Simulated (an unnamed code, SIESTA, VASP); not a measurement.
## One structure in several programs: PbO2 (P4_2/mnm, 6 atoms in the cell)

Self-consistent single point.

```
CELL_PARAMETERS angstrom
      4.96000     0.00000     0.00000
      0.00000     4.96000     0.00000
      0.00000     0.00000     3.39000
ATOMIC_POSITIONS crystal
  Pb 0.00000 0.00000 0.00000
  Pb 0.50000 0.50000 0.50000
  O  0.30700 0.30700 0.00000
  O  0.80700 0.19300 0.50000
  O  0.19300 0.80700 0.50000
  O  0.69300 0.69300 0.00000
```

Shared settings, as the unnamed code writes them: kpoints.mp_grid.grid = 5 5 7; magnetization.spin_orbit = true; scf.occupations.method = gaussian; scf.occupations.width = 0.1 eV. Potentials and cutoffs stand in the table.

```csv
code,model,pressure (GPa),largest force (eV/Å),cutoff
SIESTA,"GGA PBE with spin-orbit coupling, numerical atomic orbitals TZP, PseudoDojo PBE fully relativistic norm-conserving potentials (rewritten from UPF to PSML)",–,0.045,grid 400 Ry
unnamed code,"PBE with spin-orbit coupling, default PAW files",7.66,0.020,default
VASP,"PBE, spin-orbit coupling, VASP's PBE PAW potentials (set 64)",3.65,0.033,400 eV
```

A dash marks a value that a program does not give, or that is left out as unsure.

The spread over the programs that give each value: pressure within 4.01 GPa; size of the largest force within 0.025 eV/Å. The forces themselves differ by more, since SIESTA's on the O atoms point opposite to those of the unnamed code and VASP.

SIESTA uses small atom-centred bases, whose incompleteness enters pressures, forces and empty levels differently from a plane-wave cutoff. The unnamed code's pressure is given at a fixed set of plane waves, as the other plane-wave codes print theirs; with its correction for the finite basis it is 8.25 GPa (the shift of 0.59 GPa shows how far the cutoff is from converged).

VASP's run is marked for a possible Pulay error in its stress at this cutoff; no cutoff test was made.

The starting cell has typed, rounded lattice constants, without a prior relaxation at this level.

Keys are those of the unnamed code.
